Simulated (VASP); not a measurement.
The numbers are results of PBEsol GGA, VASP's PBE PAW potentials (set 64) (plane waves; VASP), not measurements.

Input for VASP

KPOINTS:
```
K-points
0
Gamma
  5 5 8
```

INCAR:
```
! general
SYSTEM  = Ta2Si
PREC    = Accurate
ENCUT   = 400   ! plane-wave cut-off (eV)
LREAL   = F   ! projection in real space or not
LASPH   = T   ! aspherical one-centre terms

! electronic loop
EDIFF   = 1E-6   ! SCF stop (eV)
NELM    = 100
ALGO    = Normal
LMAXMIX = 6

! smearing
ISMEAR  = 1   ! Methfessel-Paxton
SIGMA   = 0.1   ! width (eV)

! functional
GGA     = PS   ! PBEsol

! ions
IBRION  = 2
NSW     = 60   ! most ionic steps
ISIF    = 3
EDIFFG  = -0.02

! output
LWAVE   = F
LCHARG  = F
```

### POSCAR
```
Ta2Si
1
    7.0242936266    -0.0000000184    -0.0000000000
   -3.5121473470     6.0832169107    -0.0000000000
    0.0000000000     0.0000000000     3.3680048510
Ta Si
6 3
Direct
  0.2624504391   1.0000000000   1.0000000000
  1.0000000000   0.2624504391   0.0000000000
  0.7375495609   0.7375495609   0.0000000000
  0.5963303253   1.0000000000   0.5000000000
  1.0000000000   0.5963303253   0.5000000000
  0.4036696747   0.4036696747   0.5000000000
  0.0000000000   0.0000000000   0.5000000000
  0.3333330000   0.6666670000   1.0000000000
  0.6666670000   0.3333330000   0.0000000000
```

POTCAR, in this order: Ta_pv Si (PBE.64 set). Program: vasp_std.

Unless said otherwise, spin-orbit coupling is left out, though it shifts the bands of the heavy elements here.

Question: Estimate the energy per atom (σ→0) and band gap (on the k-mesh).

Answer: 
The energy per atom (σ→0) is -10761 meV/atom and the band gap (on the k-mesh) is none (metal, semimetal or under 0.01 eV).

OSZICAR:
```
...
   7 F= -.96846934E+02 E0= -.96847191E+02  d E =-.277557E-03
       N       E                     dE             d eps       ncg     rms          rms(c)
DAV:   1    -0.968469412125E+02   -0.78564E-05   -0.32098E-02  2300   0.107E+00    0.988E-02
DAV:   2    -0.968470018170E+02   -0.60605E-04   -0.19822E-03  2462   0.270E-01    0.381E-02
DAV:   3    -0.968469789380E+02    0.22879E-04   -0.14202E-04  2846   0.634E-02    0.101E-02
DAV:   4    -0.968469773325E+02    0.16055E-05   -0.12611E-05  2398   0.144E-02    0.717E-03
DAV:   5    -0.968469764686E+02    0.86388E-06   -0.15548E-06  1746   0.628E-03
   8 F= -.96846976E+02 E0= -.96847240E+02  d E =-.425584E-04
```

The structure was generated: Ta2Si was put into the Fe2P type (P-62m), which need not be its known phase. This run relaxes it. Symmetry was kept, so distortions that lower it aren't found. The start is the result of an earlier pass.
